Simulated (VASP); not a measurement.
These are PBEsol GGA, VASP's PBE PAW potentials (set 64) (plane waves; VASP) values and carry that method's errors. For the first row: Run with 400 eV cut-off, 9×9×13 Γ-centred mesh, tetrahedra with Blöchl corrections, potentials Co Ge_d.

| system | energy (eV/atom) |
|---|---|
| CoGe₂ (hypothetical cell, not the compound's known orthorhombic structure; relaxed from the AlB2 structure, space group P6/mmm) | -5.4159 |
| Co (hcp) | -7.7381 |
| Ge (diamond) | -4.9367 |

The references are the elements' solids at the same level; no temperature or zero-point terms are added.

### Question
What is the formation energy per atom of CoGe₂ in this hypothetical AlB2-derived structure?

### Answer
The references average (1×(-7.7381) + 2×(-4.9367))/3 = -5.8705 eV, so the formation energy is -5.4159 − (-5.8705) = 0.455 eV/atom.
